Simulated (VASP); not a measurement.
OSZICAR of a VASP run on CdI$_{2}$ (1T layered):

**OSZICAR**
```
       N       E                     dE             d eps       ncg     rms          rms(c)
DAV:   1     0.139974692119E+03    0.13997E+03   -0.10210E+04   968   0.106E+03
DAV:   2    -0.633515109257E-03   -0.13998E+03   -0.13769E+03  1171   0.260E+02
DAV:   3    -0.737400748452E+01   -0.73734E+01   -0.73630E+01  1122   0.615E+01
DAV:   4    -0.748004199175E+01   -0.10603E+00   -0.10603E+00  1451   0.676E+00
DAV:   5    -0.748038484645E+01   -0.34285E-03   -0.34285E-03  1224   0.393E-01    0.783E+00
DAV:   6    -0.720409568642E+01    0.27629E+00   -0.63236E-01  1003   0.930E+00    0.618E+00
DAV:   7    -0.717647949049E+01    0.27616E-01   -0.22759E-01  1104   0.333E+00    0.184E+00
DAV:   8    -0.717324638288E+01    0.32331E-02   -0.36575E-02  1023   0.232E+00    0.446E-01
DAV:   9    -0.717299741350E+01    0.24897E-03   -0.25781E-03  1129   0.589E-01    0.147E-01
DAV:  10    -0.717297950877E+01    0.17905E-04   -0.21574E-04  1175   0.122E-01    0.368E-02
DAV:  11    -0.717298051079E+01   -0.10020E-05   -0.11884E-05  1161   0.315E-02    0.141E-02
DAV:  12    -0.717298064319E+01   -0.13240E-06   -0.11020E-06  1162   0.117E-02    0.679E-03
DAV:  13    -0.717298058764E+01    0.55547E-07   -0.32182E-07   972   0.434E-03
   1 F= -.71729806E+01 E0= -.71729806E+01  d E =0.000000E+00
```

Which electronic solver shows in the log?

It is blocked Davidson (ALGO = Normal, or the opening steps of other solvers). The INCAR had ALGO = Normal.

Can the final energy be trusted as converged?

Self-consistency was reached. It stopped with EDIFF = 1E-7, NELM = 100 (LDA (Ceperley-Alder, Perdew-Zunger), plane waves, VASP's LDA PAW potentials (set 64)).

The compound is CdI2 in the 1T layered structure. It was relaxed first, which changed the volume by -6 %.
